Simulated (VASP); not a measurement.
# SnGeTe3 (R3c) in VASP: density of states with PBE

Aim: the density of states of SnGeTe3 with PBE.

Everything below comes from runs of VASP 6.6.1. Logs are shortened: lines on timing, memory, paths and dates and some standing lists are left out, and cuts for length are marked.

## 1. The structure

The structure is trigonal, space group R3c (No. 161). Conventional cell: a = 7.456 Å, b = 7.456 Å, c = 20.430 Å, α = 90.00°, β = 90.00°, γ = 120.00°. Sn (site symmetry 3) is surrounded by 6 Te at 2.99 to 3.08 Å. Ge (site symmetry 3) has 6 Te at 2.90 to 2.99 Å as nearest neighbours. Te (site symmetry 1) has 2 Ge at 2.90 to 2.99 Å and 2 Sn at 2.99 to 3.08 Å as nearest neighbours.

The cell was built by a generator and needn't be a form met in nature.

## 2. Density of states, PBE

POSCAR

```
SnGeTe3
1.0
    3.7279230000      2.1523170000      6.8098700000
   -3.7279230000      2.1523170000      6.8098700000
    0.0000000000     -4.3046350000      6.8098700000
Sn Ge Te
2 2 6
Direct
    0.7034080000      0.7034080000      0.7034080000
    0.2034080000      0.2034080000      0.2034080000
    0.5173760000      0.5173760000      0.5173760000
    0.0173760000      0.0173760000      0.0173760000
    0.1189850000      0.7861180000      0.4049350000
    0.4049350000      0.1189850000      0.7861180000
    0.7861180000      0.4049350000      0.1189850000
    0.2861180000      0.6189850000      0.9049350000
    0.9049350000      0.2861180000      0.6189850000
    0.6189850000      0.9049350000      0.2861180000
```

INCAR.step1

```
SYSTEM = SnGeTe3
PREC = Accurate
ENCUT = 520
EDIFF = 1E-6
ISMEAR = 0
SIGMA = 0.1
LREAL = .FALSE.
LASPH = .TRUE.
NELM = 80
ALGO = Fast
ISIF = 2
LWAVE = .FALSE.
LCHARG = .TRUE.
GGA = PE
KPAR = 8
```

KPOINTS.step1

```
regular mesh
0
G
  6 6 6
  0 0 0
```

INCAR.step2

```
SYSTEM = SnGeTe3
PREC = Accurate
ENCUT = 520
EDIFF = 1E-6
ISMEAR = -5
SIGMA = 0.1
LREAL = .FALSE.
LASPH = .TRUE.
NELM = 80
ALGO = Fast
ISIF = 2
LWAVE = .FALSE.
LCHARG = .FALSE.
GGA = PE
LORBIT = 11
KPAR = 8
NEDOS = 2001
ICHARG = 11
```

KPOINTS.step2

```
regular mesh
0
G
  9 9 9
  0 0 0
```

Potentials or basis: VASP PAW PBE potentials, release 64 (Sn_d, Ge_d, Te).

The run is started by

```
$ cat potpaw_PBE.64/Sn_d/POTCAR potpaw_PBE.64/Ge_d/POTCAR potpaw_PBE.64/Te/POTCAR > POTCAR
$ cp INCAR.step1 INCAR
$ cp KPOINTS.step1 KPOINTS
$ mpirun -np 8 vasp_std > vasp.out
$ cp INCAR.step2 INCAR
$ cp KPOINTS.step2 KPOINTS
$ mpirun -np 8 vasp_std > vasp.out
```

OUTCAR:

```text
SYSTEM = SnGeTe3
   PREC = Accurate
   ENCUT = 520
   EDIFF = 1E-6
   ISMEAR = -5
   LREAL = .FALSE.
   LASPH = .TRUE.
   NELM = 80
   ISIF = 2
   GGA = PE
   LORBIT = 11
   ICHARG = 11

 ion  position               nearest neighbor table
   1  0.703  0.703  0.703-   5 2.99   6 2.99   7 2.99   8 3.08   9 3.08  10 3.08
   2  0.203  0.203  0.203-   8 2.99  10 2.99   9 2.99   5 3.08   7 3.08   6 3.08
   3  0.517  0.517  0.517-  10 2.90   9 2.90   8 2.90   6 2.99   5 2.99   7 2.99
   4  0.017  0.017  0.017-   6 2.90   7 2.90   5 2.90  10 2.99   8 2.99   9 2.99
   5  0.119  0.786  0.405-   4 2.90   3 2.99   1 2.99   2 3.08
   6  0.405  0.119  0.786-   4 2.90   3 2.99   1 2.99   2 3.08
   7  0.786  0.405  0.119-   4 2.90   3 2.99   1 2.99   2 3.08
   8  0.286  0.619  0.905-   3 2.90   4 2.99   2 2.99   1 3.08
   9  0.905  0.286  0.619-   3 2.90   4 2.99   2 2.99   1 3.08
  10  0.619  0.905  0.286-   3 2.90   4 2.99   2 2.99   1 3.08

  LATTYP: Found a trigonal (rhomboedric) cell.
 ALAT       =     8.0563147766
 COS(alpha) =     0.5717562738

  Lattice vectors:

 A1 = (   3.7279230000,   2.1523170000,   6.8098700000)
 A2 = (  -3.7279230000,   2.1523170000,   6.8098700000)
 A3 = (   0.0000000000,  -4.3046350000,   6.8098700000)

Analysis of symmetry for initial positions (statically):
=====================================================================
 Subroutine PRICEL returns:
 Original cell was already a primitive cell.

 Routine SETGRP: Setting up the symmetry group for a
 trigonal (rhombohedral) supercell.

 Subroutine GETGRP returns: Found  6 space group operations
 (whereof  3 operations were pure point group operations)
 out of a pool of 12 trial point group operations.

The static configuration has the point symmetry C_3 .
 The point group associated with its full space group is C_3v.

Analysis of symmetry for dynamics (positions and initial velocities):
=====================================================================
 Subroutine PRICEL returns:
 Original cell was already a primitive cell.

 Routine SETGRP: Setting up the symmetry group for a
 trigonal (rhombohedral) supercell.

 Subroutine GETGRP returns: Found  6 space group operations
 (whereof  3 operations were pure point group operations)
 out of a pool of 12 trial point group operations.

The dynamic configuration has the point symmetry C_3 .
 The point group associated with its full space group is C_3v.

 Subroutine INISYM returns: Found  6 space group operations
 (whereof  3 operations are pure point group operations),
 and found     1 'primitive' translations

----------------------------------------------------------------------------------------

                                     Primitive cell

  volume of cell :     327.8410

  direct lattice vectors                    reciprocal lattice vectors
     3.727923000  2.152317000  6.809870000     0.134122942  0.077435917  0.048948564
    -3.727923000  2.152317000  6.809870000    -0.134122942  0.077435917  0.048948564
     0.000000000 -4.304635000  6.809870000     0.000000000 -0.154871834  0.048948553

  length of vectors
     8.056314777  8.056314777  8.056315032     0.162423049  0.162423049  0.162423046

  position of ions in fractional coordinates (direct lattice)
     0.703408000  0.703408000  0.703408000
     0.203408000  0.203408000  0.203408000
     0.517376000  0.517376000  0.517376000
     0.017376000  0.017376000  0.017376000
     0.118985000  0.786118000  0.404935000
     0.404935000  0.118985000  0.786118000
     0.786118000  0.404935000  0.118985000
     0.286118000  0.618985000  0.904935000
     0.904935000  0.286118000  0.618985000
     0.618985000  0.904935000  0.286118000

  ion indices of the primitive-cell ions
   primitive index   ion index
                 1           1
                 2           2
                 3           3
                 4           4
                 5           5
                 6           6
                 7           7
                 8           8
                 9           9
                10          10

----------------------------------------------------------------------------------------

 KPOINTS: regular mesh

Automatic generation of k-mesh.
 Grid dimensions read from file:
 generate k-points for:    9    9    9

 Generating k-lattice:

  Cartesian coordinates                     Fractional coordinates (reciprocal lattice)
     0.014902549  0.008603991  0.005438729     0.111111111 -0.000000000  0.000000000
    -0.014902549  0.008603991  0.005438729    -0.000000000  0.111111111  0.000000000
     0.000000000 -0.017207982  0.005438728     0.000000000  0.000000000  0.111111111

  Length of vectors
     0.018047005  0.018047005  0.018047005

  Shift w.r.t. Gamma in fractional coordinates (k-lattice)
     0.000000000  0.000000000  0.000000000

 TETIRR: Found    369 inequivalent tetrahedra from     4374

 Subroutine IBZKPT returns following result:
 ===========================================

 Found     85 irreducible k-points:

 Following reciprocal coordinates:
            Coordinates               Weight
  0.000000  0.000000  0.000000      1.000000
  0.111111 -0.000000  0.000000      6.000000
  0.222222  0.000000  0.000000      6.000000
  0.333333 -0.000000  0.000000      6.000000
  0.444444  0.000000  0.000000      6.000000
  0.111111  0.111111  0.000000      6.000000
[... 16 lines left out ...]
 -0.333333  0.333333  0.000000      6.000000
  0.444444  0.444444  0.000000      6.000000
 [... further k-points ...]
   k-points           NKPTS =     85   k-points in BZ     NKDIM =     85   number of bands    NBANDS=     55
   number of dos      NEDOS =   2001   number of ions     NIONS =     10
   total plane-waves  NPLWV = 216000
   dimension x,y,z NGX =    60 NGY =   60 NGZ =   60
   dimension x,y,z NGXF=   120 NGYF=  120 NGZF=  120
   ions per type =               2   2   6
   NGX,Y,Z   is equivalent  to a cutoff of  12.38, 12.38, 12.38 a.u.
   NGXF,Y,Z  is equivalent  to a cutoff of  24.76, 24.76, 24.76 a.u.
 SYSTEM =  SnGeTe3
   PREC   = accura    normal or accurate (medium, high low for compatibility)
   ISTART =      0    job   : 0-new  1-cont  2-samecut
   ICHARG =     11    charge: 1-file 2-atom 10-const
   ISPIN  =      1    spin polarized calculation?
   LNONCOLLINEAR =      F non collinear calculations
   LSORBIT =      F    spin-orbit coupling
   LASPH  =      T    aspherical Exc in radial PAW
   ENCUT  =  520.0 eV  38.22 Ry    6.18 a.u.  14.98 14.98 14.98*2*pi/ulx,y,z
   NELM   =     80;   NELMIN=  2; NELMDL=  0     # of ELM steps
   EDIFF  = 0.1E-05   stopping-criterion for ELM
   LREAL  =      F    real-space projection
   EDIFFG = 0.1E-04   stopping-criterion for IOM
   NSW    =      0    number of steps for IOM
   IBRION =     -1    ionic relax: 0-MD 1-quasi-New 2-CG
   NFREE  =      0    steps in history (QN), initial steepest desc. (CG)
   ISIF   =      2    stress and relaxation
   ISYM   =      2    0-nonsym 1-usesym 2-fastsym
   POTIM  = 0.5000    time-step for ionic-motion
   TEBEG  =    0.0;   TEEND  =   0.0 temperature during run
   PSTRESS=    0.0 pullay stress
   NELECT =      92.0000    total number of electrons
   NUPDOWN=      -1.0000    fix difference up-down
   EMIN   =  10.00;   EMAX   =-10.00  energy-range for DOS
   EFERMI =   0.00;   METHOD = LEGACY
   ISMEAR =    -5;   SIGMA  =   0.10  broadening in eV -4-tet -1-fermi 0-gaus
   EFERMI_NEDOS =   21; number of points for ismear=-14 and -15
   IALGO  =     68    algorithm
   IMIX   =      4    mixing-type and parameters
     AMIX     =   0.40;   BMIX     =  1.00
     AMIX_MAG =   1.60;   BMIX_MAG =  1.00
  volume/ion in A,a.u.               =      32.78       221.24
  Fermi-wavevector in a.u.,A,eV,Ry     =   1.071806  2.025420 15.629950  1.148769
  Thomas-Fermi vector in A             =   2.207558
   LORBIT       =     11    0 simple, 1 ext, 2 COOP (PROOUT), +10 PAW based schemes
   GGA     = PE    functional components
   LHFCALC =     F    Hartree Fock is set to
   AEXX    =    0.0000 exact exchange contribution
   IVDW    =     0    specifies the selected vdW correction
   LEPSILON=     F    determine dielectric tensor
   LRPA    =     F    only Hartree local field effects (RPA)
 non-spin polarized calculation
 RMM-DIIS sequential band-by-band and
 Fermi weights with tetrahedron method with Bloechl corrections
  energy-cutoff  :      520.00
  volume of cell :      327.84
 maximum number of plane-waves:      8868

 number of electron      92.0000004 magnetization

 Free energy of the ion-electron system (eV)
  ---------------------------------------------------
  ext. energy  EPLUGINS =         0.00000000
  ---------------------------------------------------
  free energy    TOTEN  =       -35.82408825 eV

  energy without entropy =      -35.82408825  energy(sigma->0) =      -35.82408825

 E-fermi :   4.9738     XC(G=0):  -9.0148

 val. band max:        4.9792459962   @ k =   0.3333   0.3333   0.0000
 cond. band min:       4.9676200306   @ k =  -0.2222   0.3333   0.1111
 fundamental gap:     -0.0116259656
 Fermi energy:         4.9738241409

 k-point     1 :       0.0000    0.0000    0.0000
  band No.  band energies     occupation
      1     -19.5896      2.00000
      2     -19.5896      2.00000
      3     -19.5889      2.00000
      4     -19.5889      2.00000
      5     -19.5790      2.00000
      6     -19.5790      2.00000
[... 47 lines left out ...]
     54       8.0858      0.00000
[... 1333 lines left out ...]
     54       8.1750      0.00000
     55       8.5525      0.00000

 [... further k-points ...]
[... 5 lines left out ...]
  --------------------------------------------------------------------------------------
  -------------------------------------------------------------------------------------
  Total        0.0745373      0.0745373      0.0826729      0.0000000     -0.0000000      0.0000000
  in kB        0.3642679      0.3642679      0.4040270      0.0000000     -0.0000000      0.0000000
  external PRESSURE =       0.3775209 kB  Pullay stress =       0.0000000 kB

 VOLUME and BASIS-vectors are now :
 -----------------------------------------------------------------------------
  energy-cutoff  :      520.00
  volume of cell :      327.84
      direct lattice vectors                 reciprocal lattice vectors
     3.727923000  2.152317000  6.809870000     0.134122942  0.077435917  0.048948564
    -3.727923000  2.152317000  6.809870000    -0.134122942  0.077435917  0.048948564
     0.000000000 -4.304635000  6.809870000     0.000000000 -0.154871834  0.048948553

 POSITION                                       TOTAL-FORCE (eV/Angst)
 -----------------------------------------------------------------------------------
      0.00000     -0.00000     14.37035         0.000000      0.000000     -0.001031
      0.00000     -0.00000      4.15555         0.000000      0.000000     -0.001031
      0.00000     -0.00000     10.56979         0.000000     -0.000000      0.019474
      0.00000     -0.00000      0.35498         0.000000     -0.000000      0.019474
     -2.48702      0.20497      8.92119        -0.017005     -0.002548     -0.006148
      1.06600     -2.25631      8.92119         0.010709     -0.013453     -0.006148
      1.42102      2.05134      8.92119         0.006296      0.016001     -0.006148
     -1.24090     -1.94735     12.32612         0.017005     -0.002548     -0.006148
      2.30690     -0.10098     12.32612        -0.006296      0.016001     -0.006148
     -1.06600      2.04833     12.32612        -0.010709     -0.013453     -0.006148
 -----------------------------------------------------------------------------------
    total drift:                                0.000000     -0.000000     -0.000742

  FREE ENERGIE OF THE ION-ELECTRON SYSTEM (eV)
  ---------------------------------------------------
  free  energy   TOTEN  =       -35.8240882474 eV

  energy  without entropy=      -35.8240882474  energy(sigma->0) =      -35.82408825

 total charge

# of ion       s       p       d       tot
------------------------------------------
    1        1.205   0.872  10.014  12.091
    2        1.205   0.872  10.014  12.091
    3        1.309   0.794  10.022  12.124
    4        1.309   0.794  10.022  12.124
    5        1.392   1.926   0.026   3.344
    6        1.392   1.926   0.026   3.344
    7        1.392   1.926   0.026   3.344
    8        1.392   1.926   0.026   3.344
    9        1.392   1.926   0.026   3.344
   10        1.392   1.926   0.026   3.344
--------------------------------------------------
tot         13.381  14.885  40.226  68.493
```

It took 12 min on 8 MPI ranks of Intel Xeon Platinum 8559C (Emerald Rapids), shared host; peak memory 1.4 GiB.

What came out:

```yaml
Valence_electrons_inside_the_program's_atomic_spheres: Sn 12.09; Ge 12.12; Te 3.34
```

States per cell in windows of 0.5 eV (zero at the Fermi level; states under -8 eV left out):
```
from (eV)  total  Te7_p  Te9_p  Te5_p  Te8_p  Te6_p  Te10_p
     -8.0   2.92   0.03   0.03   0.03   0.03   0.03    0.03
     -7.5   1.75   0.02   0.02   0.02   0.02   0.02    0.02
     -7.0   1.29   0.02   0.02   0.02   0.02   0.02    0.02
     -6.5   0.90   0.01   0.01   0.01   0.01   0.01    0.01
     -6.0   0.39   0.00   0.00   0.00   0.00   0.00    0.00
     -5.5   0.20   0.00   0.00   0.00   0.00   0.00    0.00
     -5.0   0.05   0.00   0.00   0.00   0.00   0.00    0.00
     -4.5   2.19   0.10   0.10   0.10   0.10   0.10    0.10
     -4.0   3.78   0.17   0.17   0.17   0.17   0.17    0.17
     -3.5   3.29   0.16   0.16   0.16   0.16   0.16    0.16
     -3.0   3.16   0.15   0.15   0.15   0.15   0.15    0.15
     -2.5   3.77   0.20   0.20   0.20   0.20   0.20    0.20
     -2.0   3.77   0.21   0.21   0.21   0.21   0.21    0.21
     -1.5   4.10   0.27   0.27   0.27   0.27   0.27    0.27
     -1.0   4.72   0.35   0.35   0.35   0.35   0.35    0.35
     -0.5   3.15   0.21   0.21   0.21   0.21   0.21    0.21
      0.0   3.45   0.22   0.22   0.22   0.22   0.22    0.22
      0.5   0.56   0.03   0.03   0.03   0.03   0.03    0.03
      1.0   0.06   0.00   0.00   0.00   0.00   0.00    0.00
      1.5   2.28   0.03   0.03   0.03   0.03   0.03    0.03
      2.0   3.41   0.06   0.06   0.06   0.06   0.06    0.06
      2.5   3.46   0.08   0.08   0.08   0.08   0.08    0.08
      3.0   3.11   0.08   0.08   0.08   0.08   0.08    0.08
      3.5   1.68   0.04   0.04   0.04   0.04   0.04    0.04
      4.0   0.00   0.00   0.00   0.00   0.00   0.00    0.00
      4.5   0.00   0.00   0.00   0.00   0.00   0.00    0.00
```

Caveat: tetrahedron occupations give inexact forces and stress in metals. Spin-orbit coupling is left out, which matters for the levels of Te.
